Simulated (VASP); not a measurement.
**From VASP inputs to the unnamed code: LaP (strained rocksalt)**

INCAR

```
ENCUT = 520
LWAVE = .FALSE.
NSW = 0
EDIFF = 1E-7
NELM = 120
LCHARG = .FALSE.
ISIF = 2
GGA = PE
SIGMA = 0.02
LASPH = .TRUE.
ISMEAR = -1
LREAL = .FALSE.
IBRION = -1
PREC = Accurate
NBANDS = 15
```

KPOINTS

```
KPOINTS created by Atomic Simulation Environment
0
Gamma
8 8 8
0 0 0
```

KPOINTS_OPT

```
special points
6
Reciprocal
0.0000000000 0.0000000000 0.0000000000 1
0.5000000000 0.0000000000 0.5000000000 1
0.6250000000 0.2500000000 0.6250000000 1
0.3750000000 0.3750000000 0.7500000000 1
0.5000000000 0.5000000000 0.5000000000 1
0.5000000000 0.2500000000 0.7500000000 1
```

POSCAR

```
La P
 1.0000000000000000
     0.0000000000000000    3.0374441022999998    3.0374441022999998
     3.0678185434000000    0.0000000000000000    3.0374441022999998
     3.0678185434000000    3.0374441022999998    0.0000000000000000
 La  P
   1   1
Cartesian
  0.0000000000000000  0.0000000000000000  0.0000000000000000
  3.0678185434000000  3.0374441022999998  3.0374441022999998
```

VASP ran with the recommended PBE PAW datasets (16 valence electrons in the cell).

Problem. Translate these files to an unnamed-code input.

Solution. 

```yaml
crystal:
  lattice:
    - [0.0, 3.0374441023, 3.0374441023]
    - [3.0678185434, 0.0, 3.0374441023]
    - [3.0678185434, 3.0374441023, 0.0]
  atoms:
    - { symbol: La, position: [0.0, 0.0, 0.0] }
    - { symbol: P, position: [0.5, 0.5, 0.5] }
kpoints:
  mp_grid: { grid: [8, 8, 8] }
  band_path:
    path:
      - [0.0, 0.0, 0.0]
      - [0.5, 0.0, 0.5]
      - [0.625, 0.25, 0.625]
      - [0.375, 0.375, 0.75]
      - [0.5, 0.5, 0.5]
      - [0.5, 0.25, 0.75]
    npoints: 1
hamiltonian:
  xc: pbe
scf:
  occupations: { method: fermi_dirac, width: 0.02 }
  n_extra_bands: 4
output:
  forces: true
  stress: true
  eigenvalues: true
  write_density: true
  write_potential: true
  elf: true
  volumetric_format: npy
```

Other inputs would serve too.

|  | VASP | unnamed code |
| --- | --- | --- |
| gap between bands v and c | -0.10 eV (bands overlap: a metal) | -0.10 eV (bands overlap: a metal) |
| least direct gap | 0.13 eV | 0.13 eV |
| pressure | -1.5 GPa | -1.4 GPa |

Each program uses its own PAW datasets. VASP's cell holds 16 valence electrons and the unnamed code's 16. The unnamed code's stress includes a Pulay correction; VASP's doesn't.

Run time: the PBE single point behind this (2 atoms in its input) needed 38 s on one MPI rank of Intel Xeon Platinum 8488C. Command: `mpirun -np 1 vasp_std`. The host was shared, so the time is rough.
